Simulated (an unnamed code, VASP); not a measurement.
# Ta2NF2: VASP beside the unnamed code, part 2 of 2

Aim: how closely do two programs agree when they are given the same cell, functional and k mesh? Of the first pair: The structure shown is the start of the unnamed-code relaxation below; VASP solves that cell, so the two are compared at the walk's first step.

VASP 6.6.1 and the unnamed code.

So far. Step 5 (unnamed code: relaxation, PBE): This is the run of step 2 again, met here at its other cell.

## 6. VASP: single point, PBE, relaxed cell, pair 2

Level of this step: PBE; plane waves and PAW (N, Ta_pv, F) (VASP).

The same cell, functional, mesh and smearing now go to VASP, with its own data sets.

INCAR reads:

```
SYSTEM = Ta2NF2
PREC = Accurate
ENCUT = 520
EDIFF = 1E-06
NELM = 120
ISMEAR = 1
SIGMA = 0.2
LREAL = .FALSE.
ALGO = Normal
GGA = PE
NBANDS = 26
LASPH = .TRUE.
LORBIT = 11
LWAVE = .FALSE.
LCHARG = .FALSE.
ISIF = 2
LDIPOL = .TRUE.
IDIPOL = 3
DIPOL = 0.5 0.5 0.301
LVHAR = .TRUE.
GGA_COMPAT = .FALSE.
NELMDL = -8
KPAR = 2
```

POSCAR reads:

```
Ta2NF2
1.0
    3.3022391433      0.0000000000      0.0000000000
   -1.6511195716      2.8598229874      0.0000000000
    0.0000000000      0.0000000000     33.2000000000
N Ta F
1 2 2
Direct
    0.0000000000      0.0000000000      0.3012048193
    0.3333333333      0.6666666667      0.3310625351
    0.6666666667      0.3333333333      0.2713471035
    0.6666666667      0.3333333333      0.3711747579
    0.3333333333      0.6666666667      0.2312348807
```

KPOINTS reads:

```
Automatic mesh
0
Gamma
12 12 1
0 0 0
```

Potentials, in the order of the species: N, Ta_pv and F (PBE family, release 64).

Command:

```bash
> mpirun -np 2 vasp_std
```

Numbers of over 12 decimals in the logs are rounded to 6 here.

Output:

```text
[... set-up lines as in an earlier step ...]
 entering main loop
       N       E                     dE             d eps       ncg     rms          rms(c)
DAV:   1     0.387400670519E+03    0.38740E+03   -0.20043E+04  1196   0.123E+03
DAV:   2    -0.125689226271E+01   -0.38866E+03   -0.38341E+03  1324   0.312E+02
DAV:   3    -0.474231355335E+02   -0.46166E+02   -0.45789E+02  1212   0.111E+02
DAV:   4    -0.486039003385E+02   -0.11808E+01   -0.11653E+01  1302   0.186E+01
[...]
DAV:  24    -0.431797868100E+02   -0.25665E-05   -0.11086E-07   758   0.115E-03    0.214E-04
DAV:  25    -0.431797878569E+02   -0.10469E-05   -0.40039E-08   698   0.554E-04    0.706E-05
DAV:  26    -0.431797882216E+02   -0.36473E-06   -0.14396E-08   658   0.384E-04
   1 F= -.43179788E+02 E0= -.43181006E+02  d E =0.365398E-02
```

Hardware: 2 MPI ranks of Intel Xeon 6975P-C (Granite Rapids), shared host.

Parts of OUTCAR (step 6):

```text
  Total        0.2192771      0.2192771      0.0871785      0.0000000      0.0000000      0.0000000
  in kB        1.1205162      1.1205162      0.4454864      0.0000000      0.0000000      0.0000000
  external PRESSURE =       0.8955063 kB  Pullay stress =       0.0000000 kB

 POSITION                                       TOTAL-FORCE (eV/Angst)
 -----------------------------------------------------------------------------------
      0.00000      0.00000     10.00000         0.000000     -0.000000      0.000000
     -0.00000      1.90655     10.99128         0.000000     -0.000000      0.037870
      1.65112      0.95327      9.00872        -0.000000     -0.000000     -0.037870
      1.65112      0.95327     12.32300        -0.000000      0.000000      0.027105
     -0.00000      1.90655      7.67700         0.000000      0.000000     -0.027105
 -----------------------------------------------------------------------------------
    total drift:                               -0.000000     -0.000000      0.000009

  FREE ENERGIE OF THE ION-ELECTRON SYSTEM (eV)
  ---------------------------------------------------
  free  energy   TOTEN  =       -43.1797882216 eV

  energy  without entropy=      -43.1834422029  energy(sigma->0) =      -43.18100622

[... 1 part as in an earlier step ...]

[... 2 further parts left out ...]
[key lines of the parts left out:]
E-fermi :  -1.6522
```

The run ends at a pressure of 0.09 GPa, with forces up to 0.038 eV/Å.

## 7. Comparison

What differs besides the data sets and the points named for the pairs above, as far as they apply: the data sets hold 45 valence electrons in the unnamed code (on its PAW soft_1 files) and 41 in VASP. Total energies have different zeros and are not compared.

The largest component of a force difference here is 38 meV/Å. Where the cell holds vacuum, a pressure given here is an average over it and none of the material.

## 8. The unnamed code: relaxation, PBE

The two programs are compared at the cell with which this relaxation starts, whose forces are those of its first step.

The structure compared here is the start of the unnamed-code relaxation; VASP solves that cell, so the two are compared at the walk's first step.

input.yaml reads:

```yaml
crystal:
  lattice:
    - [3.3097461191, 0.0, 0.0]
    - [-1.6548730595, 2.8663242192, 0.0]
    - [0.0, 0.0, 33.2]
  atoms:
    - { symbol: "N", position: [0.0, 0.0, 0.3012048193] }
    - { symbol: Ta, position: [0.3333333333, 0.6666666667, 0.3309086786] }
    - { symbol: Ta, position: [0.6666666667, 0.3333333333, 0.27150096] }
    - { symbol: F, position: [0.6666666667, 0.3333333333, 0.3708507736] }
    - { symbol: F, position: [0.3333333333, 0.6666666667, 0.231558865] }
  periodic: [true, true, false]
kpoints:
  mp_grid: { grid: [12, 12, 1] }
hamiltonian:
  xc: pbe
  pseudopotentials: { kind: paw, paw: { folder: soft_1 } }
scf:
  occupations: { method: gaussian, width: 0.1 }
output:
  forces: true
  stress: true
  eigenvalues: true
  write_density: true
  write_potential: true
  elf: true
  volumetric_format: npy
relax:
  adjacent_minimum: "off"
  f_tol: 0.005
  max_steps: 80
  cell: { stress_2d_tol: 0.02 }
```

Command:

```bash
> dft run input.yaml --threads 8 --pin off --max-ram 16384MiB --backend cpu --events-out ev --progress --plain --runs-dir out
```

Output:

```text
[...]
Crystal: 5 atoms, lattice volume = 314.962 Å³
Basis set: ecut = 420 eV, 6267 PW (Γ), exchange–correlation on 48×48×450 points (8 copies of the dense FFT grid, shifted against one another)
Bands: 28, of which v1, the nominal top of the filled ones, is band 23 counted from 1 (22 counted from 0)
Symmetry: 12 space group operations
[...]
k-points: 19 of 144
[...]
cell:  # Å, volume = 313.8260 Å³
    - [3.303772, -2.8815388821545603e-11, 0]
    - [-1.651886, 2.861151, 0]
    - [0, 0, 33.2]
  atoms:
    - { symbol: N, position: [0, 0, 0.3012048193] }
    - { symbol: Ta, position: [0.333333, 0.666667, 0.331034] }
    - { symbol: Ta, position: [0.666667, 0.333333, 0.271376] }
    - { symbol: F, position: [0.666667, 0.333333, 0.371124] }
    - { symbol: F, position: [0.333333, 0.666667, 0.231285] }
[key lines of the parts left out:]
SCF converged after 5 iterations
Free energy (F): -21869.240537 eV
Fermi energy:    -3.649860 eV
P = ½ c Tr σ = -0.0150 N/m
```

It took 9.1 s on 8 threads of Arm Neoverse V2, shared host; peak memory 0.92 GiB.

## 9. VASP: single point, PBE, start cell, pair 3

The same cell, functional, mesh and smearing now go to VASP, with its own data sets.

INCAR, as its differences from that of step 6:

```diff
@@ -5,4 +5,4 @@
 NELM = 120
-ISMEAR = 1
-SIGMA = 0.2
+ISMEAR = 0
+SIGMA = 0.1
 LREAL = .FALSE.
```

POSCAR reads:

```
Ta2NF2
1.0
    3.3097460000      0.0000000000      0.0000000000
   -1.6548730000      2.8663240000      0.0000000000
    0.0000000000      0.0000000000     33.2000000000
N Ta F
1 2 2
Direct
    0.0000000000      0.0000000000      0.3012048193
    0.3333333915      0.6666667830      0.3309086747
    0.6666666085      0.3333332170      0.2715009639
    0.6666666085      0.3333332170      0.3708507831
    0.3333333915      0.6666667830      0.2315588554
```

KPOINTS is that of step 6.

Command:

```bash
> mpirun -np 2 vasp_std
```

Output:

```text
[... set-up lines as in an earlier step ...]
 entering main loop
       N       E                     dE             d eps       ncg     rms          rms(c)
DAV:   1     0.371233438474E+03    0.37123E+03   -0.20135E+04  1220   0.123E+03
DAV:   2    -0.345723219366E+01   -0.37469E+03   -0.36779E+03  1322   0.309E+02
DAV:   3    -0.474525299033E+02   -0.43995E+02   -0.43663E+02  1196   0.108E+02
DAV:   4    -0.485961930302E+02   -0.11437E+01   -0.11336E+01  1328   0.178E+01
[...]
DAV:  23    -0.431851488496E+02   -0.75384E-05   -0.34236E-07   782   0.169E-03    0.254E-04
DAV:  24    -0.431851514247E+02   -0.25751E-05   -0.11604E-07   746   0.121E-03    0.242E-04
DAV:  25    -0.431851524018E+02   -0.97713E-06   -0.36671E-08   698   0.581E-04
   1 F= -.43185152E+02 E0= -.43180214E+02  d E =-.987683E-02
```

OUTCAR, selected parts (step 9):

```text
  Total        0.1041862      0.1041862      0.3421394     -0.0000000      0.0000000      0.0000000
  in kB        0.5299840      0.5299839      1.7404265     -0.0000000      0.0000000      0.0000000
  external PRESSURE =       0.9334648 kB  Pullay stress =       0.0000000 kB

 POSITION                                       TOTAL-FORCE (eV/Angst)
 -----------------------------------------------------------------------------------
      0.00000      0.00000     10.00000        -0.000000      0.000000     -0.000000
      0.00000      1.91088     10.98617        -0.000000      0.000000      0.114323
      1.65487      0.95544      9.01383        -0.000000      0.000000     -0.114323
      1.65487      0.95544     12.31225        -0.000000      0.000000      0.050391
      0.00000      1.91088      7.68775         0.000000     -0.000000     -0.050391
 -----------------------------------------------------------------------------------
    total drift:                               -0.000000      0.000000      0.000165

  FREE ENERGIE OF THE ION-ELECTRON SYSTEM (eV)
  ---------------------------------------------------
  free  energy   TOTEN  =       -43.1851524018 eV

  energy  without entropy=      -43.1752755755  energy(sigma->0) =      -43.18021399

[... 1 part as in an earlier step ...]

[... 2 further parts left out ...]
[key lines of the parts left out:]
E-fermi :  -1.6907
```

The run ends at a pressure of 0.09 GPa, with forces up to 0.11 eV/Å.

## 10. Comparison

What differs besides the data sets and the points named for the pairs above, as far as they apply: the data sets hold 45 valence electrons in the unnamed code (on its PAW soft_1 files) and 41 in VASP. Total energies have different zeros and are not compared.

Forces (eV/Å; atoms numbered as in POSCAR):

| atom | unnamed code x, y, z | VASP x, y, z |
| --- | --- | --- |
| N1 | 0.000, 0.000, 0.000 | 0.000, 0.000, 0.000 |
| Ta2 | 0.000, 0.000, 0.077 | 0.000, 0.000, 0.114 |
| Ta3 | 0.000, 0.000, -0.077 | 0.000, 0.000, -0.114 |
| F4 | 0.000, 0.000, 0.023 | 0.000, 0.000, 0.050 |
| F5 | 0.000, 0.000, -0.023 | 0.000, 0.000, -0.050 |

The forces differ by 17 meV/Å r.m.s., which is 37.1 % of the r.m.s. force of 0.046 eV/Å (both taken over all components). Where the cell holds vacuum, a pressure given here is an average over it and none of the material.

## 11. Results

```
r.m.s. force difference (single point, PBE, start cell, pair 1)   : 17 meV/Å
r.m.s. force difference (single point, PBE, relaxed cell, pair 2) : 17 meV/Å
r.m.s. force difference (single point, PBE, start cell, pair 3)   : 17 meV/Å
```

What this shows: The r.m.s. force difference is 17 meV/Å (single point, PBE, relaxed cell, pair 2), beyond the 12 meV/Å picked in this series as the mark of a large difference. The data sets hold unlike numbers of valence electrons (45 in the unnamed code and 41 in VASP), so part of the differences may come from the potentials. What causes the difference of the single point, PBE, start cell, pair 1 pair stays open here. What causes the difference of the single point, PBE, relaxed cell, pair 2 pair stays open here. What causes the difference of the single point, PBE, start cell, pair 3 pair stays open here. 1 further pair of this series is not shown here. Such differences can come from data sets, numerical settings and the points named under the comparisons, not from the functional's error against experiment.

[Lines on the potential files, build, host, timing and source positions are cut from VASP's logs without a mark.]

[Logs are printed without paths, hosts, clocks, repeated set-up lines and the standing remarks that a program may print on its own settings, such as how far it seeks lower states.]

[Hosts, paths, dates, database ids (printed as entryN), source tags and the programs' standing remarks are cut or masked in the printed files.]

[VASP runs that did not converge can be left out without a line of their own.]
